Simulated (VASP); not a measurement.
# LaMg2InAg2Pb (an interface model) in VASP: notebook, part 2 of 2

VASP 6.6.1. Earlier steps stand in the parts before.

### 3 Single point, PBE

Input file INCAR:

```
PREC = Accurate ; ENCUT = 520
EDIFF = 1E-6 ; ISMEAR = -1
SIGMA = 0.05 ; LREAL = False
LASPH = True ; NELM = 100
ALGO = Fast ; ISIF = 2
LWAVE = False ; LCHARG = True
GGA = PE ; LELF = True
LVHAR = True ; NBANDS = 41
```

Input file KPOINTS:

```
Automatic mesh
0
Gamma
  4 3 2
```

Input file POSCAR:

```
LaMg2InAg2Pb
1.0
   -5.0318080000      0.0892160000      0.0272190000
   -2.5931670000      4.4375060000     -0.0674880000
    0.0465210000      0.1600510000     -8.6807110000
Pb Mg Ag In La
1 2 2 1 1
Direct
    0.4251919949      0.4802560892      0.7732147491
    0.0968692906      0.2114653019      0.6799405388
    0.6717124844      0.8999750504      0.9144011160
    0.1463967992      0.6647959392      0.0945267071
    0.7724099442      0.3608472268      0.3326810867
    0.4622441677      0.0367976912      0.2040252718
    0.1204889221      0.7311868871      0.4718262418
```

Potentials or basis: VASP PAW PBE potentials, release 64 (Pb_d, Mg, Ag, In_d, La).

Started as:

```sh
cat potpaw_PBE.64/Pb_d/POTCAR potpaw_PBE.64/Mg/POTCAR potpaw_PBE.64/Ag/POTCAR potpaw_PBE.64/In_d/POTCAR potpaw_PBE.64/La/POTCAR > POTCAR
mpirun -np 1 vasp_std > vasp.out
```

OUTCAR:

```text
PREC = Accurate
   ENCUT = 520
   EDIFF = 1E-6
   ISMEAR = -1
   LREAL = False
   LASPH = True
   NELM = 100
   ISIF = 2
   GGA = PE

 ion  position               nearest neighbor table
   1  0.425  0.480  0.773-   2 2.77   3 2.81   7 2.92   2 3.04   4 3.08   3 3.25   2 3.30   3 3.50

   2  0.097  0.211  0.680-   1 2.77   1 3.04   7 3.05   3 3.16   7 3.24   5 3.29   1 3.30
   3  0.672  0.900  0.914-   4 2.54   6 2.70   1 2.81   2 3.16   1 3.25   1 3.50
   4  0.146  0.665  0.095-   3 2.54   6 2.89   1 3.08   6 3.12   6 3.21   7 3.30   5 3.35
   5  0.772  0.361  0.333-   7 2.98   6 3.04   7 3.09   6 3.14   6 3.20   2 3.29   4 3.35   7 3.42

   6  0.462  0.037  0.204-   3 2.70   4 2.89   5 3.04   4 3.12   5 3.14   5 3.20   4 3.21   7 3.62
                             7 3.68
   7  0.120  0.731  0.472-   1 2.92   5 2.98   2 3.05   5 3.09   2 3.24   4 3.30   5 3.42   6 3.62
                             6 3.68

  LATTYP: Found a triclinic cell.
 ALAT       =     5.0326724628
 B/A-ratio  =     2.4544022097
 C/A-ratio  =     0.9907932412
 COS(alpha) =     0.0087475800
 COS(beta)  =     0.4736242697
 COS(gamma) =     0.6310064415

  Lattice vectors:

 A1 = (   5.0318080000,  -0.0892160000,  -0.0272190000)
 A2 = (   7.6714960000,  -4.3666710000,  -8.6404420000)
[... 183 lines left out ...]

 k-point     1 :       0.0000    0.0000    0.0000
  band No.  band energies     occupation
      1     -27.6109      2.00000
      2     -11.9049      2.00000
      3     -11.4683      2.00000
      4     -11.4261      2.00000
      5     -11.2373      2.00000
      6     -11.1970      2.00000
[... 605 lines left out ...]
     40       7.2173      0.00000
     41       7.3098      0.00000

------------------------ aborting loop because EDIFF is reached ----------------------------------------

  FORCE on cell =-STRESS in cart. coord.  units (eV):
  Direction    XX          YY          ZZ          XY          YZ          ZX
  --------------------------------------------------------------------------------------
  -------------------------------------------------------------------------------------
  Total       -0.0458336      2.4405951      6.4857144     -0.6198812      2.4503702      2.7550505
  in kB       -0.3829672     20.3926334     54.1920268     -5.1794785     20.4743103     23.0200963
  external PRESSURE =      24.7338976 kB  Pullay stress =       0.0000000 kB

 VOLUME and BASIS-vectors are now :
 -----------------------------------------------------------------------------
  energy-cutoff  :      520.00
  volume of cell :      191.75
      direct lattice vectors                 reciprocal lattice vectors
    -5.031808000  0.089216000  0.027219000    -0.200835022 -0.117412232 -0.003241093
    -2.593167000  4.437506000 -0.067488000     0.004061637  0.227789532  0.004221647
     0.046521000  0.160051000 -8.680711000    -0.000661310 -0.002139099 -0.115240921

 POSITION                                       TOTAL-FORCE (eV/Angst)
 -----------------------------------------------------------------------------------
     -3.34890      2.29283     -6.73289        -0.905062      0.329221     -1.519663
     -1.00416      1.05585     -5.91400         0.576252      0.133386     -0.413612
     -5.67117      4.19992     -7.98011         0.170154     -0.623502      1.026073
     -2.45617      2.97823     -0.86144        -0.735563     -0.144415     -0.487668
     -4.80688      1.72342     -2.89124        -0.473788      0.348282      0.336347
     -2.41185      0.23718     -1.76099         0.309635      0.056285     -1.035189
     -2.48042      3.33091     -4.14185         1.058372     -0.099258      2.093710
 -----------------------------------------------------------------------------------
    total drift:                               -0.001521     -0.002015     -0.007221

  FREE ENERGIE OF THE ION-ELECTRON SYSTEM (eV)
  ---------------------------------------------------
  free  energy   TOTEN  =       -18.5510835017 eV

  energy  without entropy=      -18.5243303526  energy(sigma->0) =      -18.53770693
```

OSZICAR:

```text
N       E                     dE             d eps       ncg     rms          rms(c)
DAV:   1     0.644879880992E+03    0.64488E+03   -0.27028E+04  1148   0.191E+03
DAV:   2     0.999546498648E+02   -0.54493E+03   -0.50517E+03  1174   0.422E+02
DAV:   3    -0.977624061267E+01   -0.10973E+03   -0.10060E+03  1501   0.200E+02
[... 13 lines left out ...]
RMM:  61    -0.185510771541E+02    0.11835E-05   -0.22689E-05  1424   0.193E-02    0.175E-02
RMM:  62    -0.185510801670E+02   -0.30129E-05   -0.13282E-05  1335   0.186E-02    0.183E-02
RMM:  63    -0.185510817795E+02   -0.16125E-05   -0.11632E-05  1248   0.141E-02    0.188E-02
RMM:  64    -0.185510827754E+02   -0.99596E-06   -0.11286E-05  1181   0.148E-02    0.190E-02
RMM:  65    -0.185510835017E+02   -0.72622E-06   -0.88244E-06  1117   0.118E-02
   1 F= -.18551084E+02 E0= -.18537707E+02  d E =-.267531E-01
```

Wall time 14 min (1 thread of Intel Xeon Platinum 8259CL at 2.50GHz (Skylake/Cascade Lake), shared host); peak memory 0.44 GiB.

What came out:

* Free energy: -18.5511 eV
* Pressure: 2.5 GPa
* Largest force: 2.348 eV/Å
* Band gap on the k mesh: none (metal or under the smearing width)

Forces in eV/Å, atoms in the order of the input:
```
Pb  -0.905  0.329 -1.520
Mg   0.576  0.133 -0.414
Mg   0.170 -0.624  1.026
Ag  -0.736 -0.144 -0.488
Ag  -0.474  0.348  0.336
In   0.310  0.056 -1.035
La   1.058 -0.099  2.094
```

Caveat: the k mesh is coarse (spacing up to 0.48 Å⁻¹), so the values aren't converged.

### 4 Single point, PBE

Input file INCAR:

```
PREC = Accurate
ENCUT = 520
EDIFF = 1E-6
ISMEAR = -1
SIGMA = 0.05
LREAL = F
LASPH = T
NELM = 100
ALGO = Fast
ISIF = 2
LWAVE = F
LCHARG = F
GGA = PE
NBANDS = 41
```

Input file KPOINTS:

```
regular mesh
0
Gamma
  4 3 2
```

Input file POSCAR:

```
LaMg2InAg2Pb
1.0
   -5.0318080000      0.0892160000      0.0272190000
   -2.5931670000      4.4375060000     -0.0674880000
    0.0465210000      0.1600510000     -8.6807110000
Pb Mg Ag In La
1 2 2 1 1
Direct
    0.4326837078      0.4762182323      0.7791480677
    0.0616548117      0.2501360289      0.6828028259
    0.6904019056      0.8509984280      0.9100378837
    0.1514992228      0.6553372899      0.0921311923
    0.7755439061      0.3656120201      0.3255746108
    0.4567942103      0.0461002471      0.2102362661
    0.1103144458      0.7349687228      0.4654833089
```

Started as:

```sh
cat potpaw_PBE.64/Pb_d/POTCAR potpaw_PBE.64/Mg/POTCAR potpaw_PBE.64/Ag/POTCAR potpaw_PBE.64/In_d/POTCAR potpaw_PBE.64/La/POTCAR > POTCAR
mpirun -np 1 vasp_std > vasp.out
```

Wall time 14 min (1 thread of Intel Xeon Platinum 8259CL at 2.50GHz (Skylake/Cascade Lake), shared host); peak memory 0.45 GiB.

It converged, with:

| Quantity | Value |
| --- | --- |
| Free energy | -18.9789 eV |
| Pressure | 1.5 GPa |
| Largest force | 1.353 eV/Å |
| Band gap on the k mesh | none (metal or under the smearing width) |

Forces in eV/Å, atoms in the order of the input:
```
Pb  -0.352  0.257 -0.981
Mg   0.416 -0.352 -0.233
Mg   0.414 -0.110  0.782
Ag  -0.797  0.014 -0.583
Ag  -0.387  0.387  0.303
In   0.204 -0.101 -0.541
La   0.502 -0.095  1.252
```

Stress tensor (GPa, compression positive):
```
 0.37 -0.56  1.84
-0.56  1.01  1.38
 1.84  1.38  3.05
```

Levels at points of the mesh, in eV from the Fermi level:
| k point | band 30 | band 31 | band 32 | band 33 | band 34 | band 35 |
| --- | --- | --- | --- | --- | --- | --- |
| (0.00, 0.00, 0.00) | -0.43 | 0.17 | 0.37 | 0.61 | 1.01 | 1.15 |
| (0.50, 0.00, 0.00) | -1.47 | -1.32 | -0.46 | 0.04 | 0.43 | 0.99 |
| (0.00, 0.00, 0.50) | -0.33 | -0.03 | 0.25 | 0.45 | 1.03 | 1.16 |
| (0.50, 0.00, 0.50) | -1.39 | -0.90 | -0.60 | 0.11 | 0.70 | 1.23 |

Caveat: the k mesh is coarse (spacing up to 0.48 Å⁻¹), so the values aren't converged.
